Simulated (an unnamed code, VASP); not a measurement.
**As in two plane-wave programs**

One calculation is typed for both programs; each brings its own data sets. How far apart do they land? The structure shown is the end of the unnamed-code relaxation below.

Calculated with the unnamed code; plane waves, with VASP 6.6.1 beside it; PBE.

## 1. The starting structure

The cell holds 2 atoms: 2 As. Its edges and angles: a = 3.534 Å, b = 3.588 Å, c = 26.580 Å, α = 90.0°, β = 90.0°, γ = 119.5°. Vacuum lies along c.

## 2. The unnamed code: relaxation, PBE

The unnamed code runs on its PAW soft_1 files.

This run makes the geometry at which the two programs are then compared.

Input file input.yaml:

```yaml
crystal:
  lattice:
    - [3.5341139652, 0.0, 0.0]
    - [-1.7670569826, 3.1230943609, 0.0]
    - [0.0, 0.0, 26.58]
  atoms:
    - { symbol: As, position: [0.3336683805, 0.667336761, 0.4024743429] }
    - { symbol: As, position: [0.6663316195, 0.332663239, 0.3499711048] }
  periodic: [true, true, false]
kpoints:
  mp_grid: { grid: [9, 9, 1] }
hamiltonian:
  xc: pbe
  pseudopotentials: { kind: paw, paw: { folder: soft_1 } }
scf:
  occupations: { method: fixed }
output:
  forces: true
  stress: true
  eigenvalues: true
relax:
  adjacent_minimum: "off"
  f_tol: 0.001
  max_steps: 60
```

On the command line:

```
> dft run input.yaml --threads 4 --pin off --max-ram 16384MiB --backend cpu --events-out ev --progress --plain --runs-dir out
```

Numbers of over 12 decimals in the logs are rounded to 6 here.

What it wrote:

```text
Warning: output.stress: scf.convergence.dr2_threshold = 1e-9 eV (the default of a walk held to its f_tol) is looser than the 2e-10 eV advised for a printed stress (1e-10 eV for each atom of the cell: 2). What an SCF threshold leaves in a stress goes as its square root, and in the free energy as the threshold itself, and one threshold admits the most on a small cell: [figures from the program's tests cut] Every solve  [...]
Engine: dft, x86_64-unknown-linux-gnu
Pseudopotentials: kind: paw
Pseudopotential: As, paw, valence charge 15, recommended cutoff 420 eV (normal), soft_1/As.paw
Functional definition: PBE
  parameter kappa = 0.804
  parameter beta = 0.066725
  exchange = pbe_x(kappa = kappa, mu = beta*pi^2/3)
  correlation = pbe_c(beta = beta)
Crystal: 2 atoms, lattice volume = 293.373 Å³
Basis set: ecut = 420 eV, 5663 PW (Γ), exchange–correlation on 48×48×360 points (8 copies of the dense FFT grid, shifted against one another)
Bands: 19, of which v1, the nominal top of the filled ones, is band 15 counted from 1 (14 counted from 0)
Symmetry: 4 space group operations
Space group: C2/m (ITA 12), of the structure as read, at distance tolerance 6.6e-5 Å
k-points: 25 of 81
Non-local potential: As, projectors of the file, l = 0: 2, l = 1: 2, l = 2: 3, l = 3: 1
PAW form: soft (Blöchl's): semilocal exchange-correlation on the pseudo side does not see the compensation charge
PAW one-centre angular grid: As, 590 points (default); XC on 64 Gauss nodes
Initial density: superposition of atomic densities (neutral atoms: chi_scale 0, normalization atom)
Initial wavefunctions: pseudopotential atomic-orbital guess
Functional: x = pbe(κ = 0.804, μ = 0.219515), c = pbe(β = 0.066725)
iter 1 solved again at ethr=9.75e-4 eV; its pass at ethr=3.10e-3 eV (dr2=2.92e-1 eV) is discarded
SCF iter   1: F=—  HF=-9712.319419 eV  |F-HF|=—  |Δ(HF+E_count)|=         —  Δρ=1.10e-2  dr2=2.95e-1  ethr=9.75e-4  ⟨swp⟩=2.0  Hψ=3019  notcnv=0  defer=38
preconditioner: auto → none  [insulator: Δε(μ)=1.553 eV  Ē_g=9.668 eV  n_scr=14 (ndim 8)  ℏωp=6.9 eV  f_vac=0.786  ε∞_Penn≈1.5]
SCF iter   2: F=—  HF=-9712.275489 eV  |F-HF|=—  |Δ(HF+E_count)|=   4.39e-2  Δρ=5.23e-3  dr2=5.11e-2  ethr=9.75e-4  ⟨swp⟩=3.0  Hψ=648  notcnv=0  defer=48
SCF iter   3: F=—  HF=-9712.272746 eV  |F-HF|=—  |Δ(HF+E_count)|=   2.74e-3  Δρ=9.20e-4  dr2=2.68e-3  ethr=1.70e-4  ⟨swp⟩=3.7  Hψ=1012  notcnv=0  defer=50
SCF iter   4: F=—  HF=-9712.271921 eV  |F-HF|=—  |Δ(HF+E_count)|=   8.25e-4  Δρ=2.87e-4  dr2=7.61e-5  ethr=8.92e-6  ⟨swp⟩=4.6  Hψ=1094  notcnv=0  defer=50
SCF iter   5: F=—  HF=-9712.271931 eV  |F-HF|=—  |Δ(HF+E_count)|=   9.73e-6  Δρ=4.02e-5  dr2=1.77e-6  ethr=2.54e-7  ⟨swp⟩=3.0  Hψ=704  notcnv=0  defer=50
iter 6 did not close the SCF: its close was put off until two iterations running show no level that it waits for move by more than its bar (scf_convergence_deferred on its scf_iter line)
SCF iter   6: F=-9712.271931 eV  HF=-9712.271931 eV  |F-HF|=4.18e-8  |Δ(HF+E_count)|=   3.79e-7  Δρ=3.50e-6  dr2=6.26e-8  ethr=3.33e-10  ⟨swp⟩=16.4  Hψ=4078  notcnv=0
iter 7 did not close the SCF: its close was put off until two iterations running show no level that it waits for move by more than its bar (scf_convergence_deferred on its scf_iter line)
SCF iter   7: F=-9712.271931 eV  HF=-9712.271931 eV  |F-HF|=9.46e-10  |Δ(HF+E_count)|=   1.79e-8  Δρ=7.02e-7  dr2=1.53e-9  ethr=2.09e-10  ⟨swp⟩=3.3  Hψ=1952  notcnv=0
SCF iter   8: F=-9712.271931 eV  HF=-9712.271931 eV  |F-HF|=1.44e-10  |Δ(HF+E_count)|=  1.73e-10  Δρ=1.78e-7  dr2=5.26e-11  ethr=5.10e-12  ⟨swp⟩=1.3  Hψ=1441  notcnv=0
SCF 1 converged in 8 iterations: F = -9712.271931 eV  dr2 = 5.26e-11
  greatest PAW one-centre occupation: 0.999 electrons in one spin orbital (limit 2), on the As atom at site 1 (counted from 0), in its partial waves of l = 2
relax step   1: F+E_penalty+E_count = -9712.27193097 eV  Δ(F+E_penalty+E_count) = +0.000e0 eV  max|allowed force component| = 6.396e-2 eV/Å  Δτ_max = 0.0000 Å  (8 SCF iters, dr2 threshold 1.00e-7 eV, accepted)
[...]
relax step   2: F+E_penalty+E_count = -9712.27206010 eV  Δ(F+E_penalty+E_count) = -1.291e-4 eV  max|allowed force component| = 5.111e-2 eV/Å  Δτ_max = 0.0049 Å  (4 SCF iters, dr2 threshold 2.56e-7 eV, accepted)
[...]
relax step   3: F+E_penalty+E_count = -9712.27215934 eV  Δ(F+E_penalty+E_count) = -9.923e-5 eV  max|allowed force component| = 4.483e-3 eV/Å  Δτ_max = 0.0019 Å  (4 SCF iters, dr2 threshold 1.63e-7 eV, accepted)
[...]
relax step   4: F+E_penalty+E_count = -9712.27216040 eV  Δ(F+E_penalty+E_count) = -1.064e-6 eV  max|allowed force component| = 2.417e-3 eV/Å  Δτ_max = 0.0005 Å  (4 SCF iters, accepted)
[...]
relax step   5: F+E_penalty+E_count = -9712.27216078 eV  Δ(F+E_penalty+E_count) = -3.786e-7 eV  max|allowed force component| = 1.412e-5 eV/Å  Δτ_max = 0.0002 Å  (3 SCF iters, accepted)
SCF converged after 3 iterations
Free energy (F): -9712.272161 eV
Harris-Foulkes:  -9712.272161 eV  (|F-HF|=3.09e-11)
Internal energy: -9712.272161 eV  (E = F + TS)
E sigma→0 (E₀):  -9712.272161 eV
Fermi energy:    -5.150766 eV
--- Per-component energies (eV) ---
  E_band       = -914.025698
  E_kinetic    = 192.591311
  E_local      = -45883.200289  (includes V_loc(G=0)·N_el)
  E_nonlocal   = -785.957001
  E_hartree    = 22966.449882
  E_xc         = -139.709868
  E_vxc        = -145.859190  (∫ρ·V_xc dr)
  E_paw        = -4026.742097  (= ΣΔE_a)
  E_vpaw       = -224.499100  (= ΣTr[D̂ρ^β])
  E_aug_tail   = -0.000013  (compensation charges beyond the density's cutoff)
  E_ewald      = 17964.295914
  E_smearing   = -0.000000  (= −TS)
  E_closure    = -0.000000  (closes the sum)
  Σ components = -9712.272161   (vs F -9712.272161, Δ=0.00e0)
--- Forces (eV/Å), atoms counted from 1 ---
  atom   1  As     0.00000000    -0.00000234    -0.00001412
  atom   2  As     0.00000000     0.00000234     0.00001412
  max |Σ_I F_I| component: 0.00e0 eV/Å
--- 2D stress c σ (N/m, compression-positive) ---
        1.126427       0.000000       0.000000
        0.000000       0.185538       0.000000
        0.000000       0.000000       0.000000
  P = ½ c Tr σ = 0.6560 N/m
--- Band table (eV; the first three rows and the last of 25) ---
  k-point 0: bands = [... 11 lower, -12.5811, -5.9852, -5.3302, -5.1508, -3.2138, -1.7940 (-1.7940°), -1.6695, -0.5162]
  k-point 1: bands = [... 11 lower, -12.5576, -6.7041, -5.9058, -5.4924, -2.5158, -1.7759 (-1.7759°), -1.3291, -0.2759]
  k-point 2: bands = [... 11 lower, -12.6469, -8.3484, -6.1373, -5.8111, -3.3196, -0.9401 (-0.9401°), -0.8266, 0.1633]
  k-point 24: bands = [... 11 lower, -13.5779, -8.6739, -8.5809, -6.1171, -2.3590, -2.2202, -0.5179, 1.6540]
  ° read free of the cell's end (the report's vacuum.weakly_bound_levels)
--- Relaxed structure (5 steps of the walk, 5 accepted, 0 SCFs on fresh bases) ---
  F+E_penalty+E_count = -9712.27216078 eV   max|allowed force component| = 1.412e-5 eV/Å
  cell:  # Å, volume = 293.3733 Å³
    - [3.5341139652, 0.0, 0.0]
    - [-1.7670569826, 3.1230943609, 0.0]
    - [0.0, 0.0, 26.58]
  atoms:
    - { symbol: As, position: [0.334015, 0.668030, 0.402566] }
    - { symbol: As, position: [0.665985, 0.331970, 0.349880] }
```

The job ended after 6.9 s (4 threads of Intel Xeon Platinum 8488C (Sapphire Rapids), shared host; peak memory 0.62 GiB).

## 3. VASP: single point, PBE, pair 1

The same cell, functional and mesh now go to VASP, with its own data sets.

Lines of VASP's logs that name or quote its potential files are left out.

Input file INCAR:

```
SYSTEM = As
PREC = Accurate
ENCUT = 400
EDIFF = 1E-06
NELM = 120
ISMEAR = 0
SIGMA = 0.01
LREAL = .FALSE.
ALGO = Normal
GGA = PE
NBANDS = 11
LORBIT = 11
LWAVE = .FALSE.
LCHARG = .FALSE.
ISIF = 2
LDIPOL = .TRUE.
IDIPOL = 3
DIPOL = 0.5 0.5 0.376
LVHAR = .TRUE.
LASPH = .TRUE.
GGA_COMPAT = .FALSE.
EFERMI = MIDGAP
NELMDL = -8
KPAR = 2
```

Input file POSCAR:

```
As
1.0
    3.5341139652      0.0000000000      0.0000000000
   -1.7670569826      3.1230943609      0.0000000000
    0.0000000000      0.0000000000     26.5800000000
As
2
Direct
    0.3340149002      0.6680298004      0.4025657875
    0.6659850998      0.3319701996      0.3498796602
```

Input file KPOINTS:

```
Automatic mesh
0
Gamma
9 9 1
0 0 0
```

PAW data sets: As (PBE family, release 64).

On the command line:

```
> mpirun -np 2 vasp_std
```

What it wrote:

```text
[banner, memory and clock lines left out]
running    2 mpi-ranks, on    1 nodes
 distrk:  each k-point on    1 cores,    2 groups
 distr:  one band on    1 cores,    1 groups

 POSCAR found type information on POSCAR As
 POSCAR found :  1 types and       2 ions
 LDA part: xc-table for (Slater+PW92), standard interpolation
 POSCAR, INCAR and KPOINTS ok, starting setup
 FFT: planning ... GRIDC
 FFT: planning ... GRID_SOFT
 FFT: planning ... GRID
 WAVECAR not read
 entering main loop
       N       E                     dE             d eps       ncg     rms          rms(c)
DAV:   1     0.597023441964E+02    0.59702E+02   -0.24714E+03   550   0.470E+02
DAV:   2    -0.347729704561E+01   -0.63180E+02   -0.57110E+02   895   0.902E+01
DAV:   3    -0.932524165948E+01   -0.58479E+01   -0.58362E+01   856   0.381E+01
DAV:   4    -0.938603106740E+01   -0.60789E-01   -0.60738E-01   765   0.428E+00
DAV:   5    -0.938662348484E+01   -0.59242E-03   -0.59241E-03   824   0.389E-01
DAV:   6    -0.938662446495E+01   -0.98010E-06   -0.98018E-06   735   0.165E-02
DAV:   7    -0.938662447788E+01   -0.12936E-07   -0.12933E-07   851   0.176E-03
DAV:   8    -0.938662447797E+01   -0.85947E-10   -0.60710E-10   660   0.895E-05    0.333E+00
DAV:   9    -0.934576675157E+01    0.40858E-01   -0.20860E-02   646   0.740E-01    0.198E+00
DAV:  10    -0.932256998692E+01    0.23197E-01   -0.44715E-02   667   0.109E+00    0.121E-01
DAV:  11    -0.932255506870E+01    0.14918E-04   -0.13606E-03   717   0.196E-01    0.369E-02
DAV:  12    -0.932240528655E+01    0.14978E-03   -0.15246E-04   798   0.665E-02    0.214E-02
DAV:  13    -0.932236507232E+01    0.40214E-04   -0.96930E-05   694   0.376E-02    0.114E-02
DAV:  14    -0.932238717604E+01   -0.22104E-04   -0.52270E-06   817   0.101E-02    0.676E-03
DAV:  15    -0.932251755145E+01   -0.13038E-03   -0.47106E-05   652   0.235E-02    0.295E-03
DAV:  16    -0.932255389251E+01   -0.36341E-04   -0.26773E-06   842   0.697E-03    0.181E-03
DAV:  17    -0.932258789369E+01   -0.34001E-04   -0.11391E-06   758   0.373E-03    0.886E-04
DAV:  18    -0.932260179110E+01   -0.13897E-04   -0.38491E-07   822   0.161E-03    0.474E-04
DAV:  19    -0.932261395803E+01   -0.12167E-04   -0.57928E-07   754   0.192E-03    0.408E-04
DAV:  20    -0.932261974470E+01   -0.57867E-05   -0.13905E-07   691   0.945E-04    0.240E-04
DAV:  21    -0.932262223210E+01   -0.24874E-05   -0.43925E-08   629   0.496E-04    0.900E-05
DAV:  22    -0.932262359508E+01   -0.13630E-05   -0.40549E-08   646   0.423E-04    0.605E-05
DAV:  23    -0.932262374535E+01   -0.15027E-06   -0.15150E-09   531   0.106E-04
   1 F= -.93226237E+01 E0= -.93226237E+01  d E =0.000000E+00
```

Hardware: 2 MPI ranks of Intel Xeon 6975P-C (Granite Rapids), shared host.

Parts of OUTCAR (step 3):

```text
ion  position               nearest neighbor table
   1  0.334  0.668  0.403-   2 2.49   2 2.49   2 2.50
   2  0.666  0.332  0.350-   1 2.49   1 2.49   1 2.50

  LATTYP: Found a base centered orthorhombic cell.
 ALAT       =     3.5341139652
 B/A-ratio  =     1.7673987832
 C/A-ratio  =     7.5209798727

 Subroutine GETGRP returns: Found  4 space group operations
 (whereof  2 operations were pure point group operations)

The static configuration has the point symmetry C_1h.
 The point group associated with its full space group is C_2h.

 Found     25 irreducible k-points:

   k-points           NKPTS =     25   k-points in BZ     NKDIM =     25   number of bands    NBANDS=     11

   dimension x,y,z NGX =    24 NGY =   24 NGZ =  180
   dimension x,y,z NGXF=    48 NGYF=   48 NGZF=  360

   ENCUT  =  400.0 eV  29.40 Ry    5.42 a.u.   5.76  5.85 43.35*2*pi/ulx,y,z

   NELECT =      10.0000    total number of electrons

 k-points in reciprocal lattice and weights: Automatic mesh
   0.00000000  0.00000000  0.00000000       0.012
   0.11111111  0.00000000  0.00000000       0.049
   0.22222222  0.00000000  0.00000000       0.049
   0.33333333 -0.00000000  0.00000000       0.049
   0.44444444  0.00000000  0.00000000       0.049
   0.00000000  0.11111111  0.00000000       0.025
   0.11111111  0.11111111  0.00000000       0.049
   0.22222222  0.11111111  0.00000000       0.049
   0.33333333  0.11111111  0.00000000       0.049
[...]
0.00000000  0.44444444  0.00000000       0.025
   0.11111111  0.44444444  0.00000000       0.025

 dipolmoment           0.000000      0.000000      0.000001 electrons x Angstroem

 average (electrostatic) potential at core
       1 -58.1399       2 -58.1399

 E-fermi :  -3.0385

 k-point     1 :       0.0000    0.0000    0.0000
  band No.  band energies     occupation
      1     -17.5170      2.00000
      2     -11.1302      2.00000
      3      -4.5441      2.00000
      4      -3.9151      2.00000
      5      -3.7356      2.00000
      6      -1.8095      0.00000
      7      -0.3692      0.00000
      8      -0.2441      0.00000
      9       0.9187      0.00000
     10       1.1726      0.00000
    ...

 k-point     2 :       0.1111    0.0000    0.0000
  band No.  band energies     occupation
      1     -17.3469      2.00000
      2     -11.0977      2.00000
      3      -5.1686      2.00000
      4      -4.4586      2.00000
      5      -4.2325      2.00000
      6      -1.2593      0.00000
      7      -0.2083      0.00000
      8       0.0425      0.00000
      9       1.1731      0.00000
     10       1.3751      0.00000
    ...

 k-point     3 :       0.2222    0.0000    0.0000
  band No.  band energies     occupation
      1     -16.8459      2.00000
      2     -11.1605      2.00000
      3      -6.8503      2.00000
      4      -4.9218      2.00000
      5      -4.3314      2.00000
      6      -2.0448      0.00000
      7       0.4438      0.00000
      8       0.6049      0.00000
      9       1.6214      0.00000
     10       1.9940      0.00000
    ...

  Total        0.8465403      0.1986896      0.1152287      0.0000000      0.0030370      0.0000000
  in kB        4.6231456      1.0850881      0.6292897      0.0000000      0.0165856      0.0000000
  external PRESSURE =       2.1125078 kB  Pullay stress =       0.0000000 kB

  energy-cutoff  :      400.00
  volume of cell :      293.37
      direct lattice vectors                 reciprocal lattice vectors
     3.534113965  0.000000000  0.000000000     0.282956353  0.160097628  0.000000000
    -1.767056983  3.123094361  0.000000000     0.000000000  0.320195257  0.000000000
     0.000000000  0.000000000 26.580000000     0.000000000  0.000000000  0.037622272

 POSITION                                       TOTAL-FORCE (eV/Angst)
 -----------------------------------------------------------------------------------
      0.00000      2.08632     10.70020        -0.000000      0.002171      0.087324
      1.76706      1.03677      9.29980         0.000000     -0.002171     -0.087324
 -----------------------------------------------------------------------------------
    total drift:                               -0.000000      0.000000      0.000004

  FREE ENERGIE OF THE ION-ELECTRON SYSTEM (eV)
  ---------------------------------------------------
  free  energy   TOTEN  =        -9.3226237453 eV

  energy  without entropy=       -9.3226237453  energy(sigma->0) =       -9.32262375

 vacuum level on the upper side and lower side of the slab         1.439         1.439

 total charge
# of ion       s       p       d       tot
------------------------------------------
    1        1.294   1.380   0.043   2.718
    2        1.294   1.380   0.043   2.718
--------------------------------------------------
tot          2.588   2.761   0.087   5.436

[... 3 further parts left out ...]
```

The gap is read on the k-mesh alone, so it is an upper bound where the band edges lie off the mesh.

## 4. Comparison

Known differences besides the potentials themselves: fixed occupations in the unnamed code, narrow Gaussian smearing in VASP; the unnamed code cuts the interaction across the vacuum, VASP repeats the sheet with a dipole correction (LDIPOL); the data sets hold 30 valence electrons in the unnamed code (on its PAW soft_1 files) and 10 in VASP; the cutoff is 420 eV in the unnamed code and 400 eV in VASP. Total energies have different zeros and are not compared.

Both answers:

| quantity | unnamed code | VASP | difference |
| --- | --- | --- | --- |
| gap on the k mesh (eV) | 1.390 | 1.394 | -0.004 |

Forces (eV/Å; atoms numbered as in POSCAR):

| atom | unnamed code x, y, z | VASP x, y, z |
| --- | --- | --- |
| As1 | 0.000, 0.000, 0.000 | 0.000, 0.002, 0.087 |
| As2 | 0.000, 0.000, 0.000 | 0.000, -0.002, -0.087 |

The forces differ by 50 meV/Å r.m.s., where the r.m.s. force is 0.000 eV/Å in the unnamed code and 0.050 eV/Å in VASP: the atoms lie near their places of rest in the unnamed code, so a percentage would say little (all taken over all components). A gap on the mesh is an upper bound, since the band edges may lie between its points. Where the cell holds vacuum, a pressure given here is an average over it and none of the material.

## 5. The unnamed code: relaxation, PBE

This run makes the geometry at which the two programs are then compared.

The structure compared here is the end of the unnamed-code relaxation.

input.yaml, the sections that differ from step 2:

```yaml
crystal:
  lattice:
    - [3.4980515778, 0.0, 0.0]
    - [-1.7490257889, 3.1230943609, 0.0]
    - [0.0, 0.0, 26.58]
  atoms:
    - { symbol: As, position: [0.3340149002, 0.6680298004, 0.4025657875] }
    - { symbol: As, position: [0.6659850998, 0.3319701996, 0.3498796602] }
  periodic: [true, true, false]
# kpoints, hamiltonian, scf, output, relax: as in step 2
```

On the command line:

```
> dft run input.yaml --threads 4 --pin off --max-ram 16384MiB --backend cpu --events-out ev --progress --plain --runs-dir out
```

What it wrote:

```text
[...]
Crystal: 2 atoms, lattice volume = 290.380 Å³
Basis set: ecut = 420 eV, 5607 PW (Γ), exchange–correlation on 48×48×360 points (8 copies of the dense FFT grid, shifted against one another)
Bands: 19, of which v1, the nominal top of the filled ones, is band 15 counted from 1 (14 counted from 0)
Symmetry: 4 space group operations
[...]
° read free of the cell's end (the report's vacuum.weakly_bound_levels)
--- Relaxed structure (5 steps of the walk, 5 accepted, 0 SCFs on fresh bases) ---
  F+E_penalty+E_count = -9712.26205294 eV   max|allowed force component| = 1.194e-5 eV/Å
  cell:  # Å, volume = 290.3797 Å³
    - [3.4980515778, 0.0, 0.0]
    - [-1.7490257889, 3.1230943609, 0.0]
    - [0.0, 0.0, 26.58]
  atoms:
    - { symbol: As, position: [0.334373, 0.668746, 0.402658] }
    - { symbol: As, position: [0.665627, 0.331254, 0.349788] }
[key lines of the parts left out:]
SCF converged after 3 iterations
Free energy (F): -9712.262053 eV
Fermi energy:    -5.030214 eV
P = ½ c Tr σ = 1.0172 N/m
```

Wall time 7 s (4 threads of Intel Xeon Platinum 8488C (Sapphire Rapids), shared host); peak memory 0.63 GiB.

(Continued in part 2 of 2.)

[Lines on the potential files, build, host, timing and source positions are cut from VASP's logs without a mark.]

[Logs are printed without paths, hosts, clocks, repeated set-up lines and the standing remarks that a program may print on its own settings, such as how far it seeks lower states.]

[Hosts, paths, dates, database ids (printed as entryN), source tags and the programs' standing remarks are cut or masked in the printed files.]

[VASP runs that did not converge can be left out without a line of their own.]
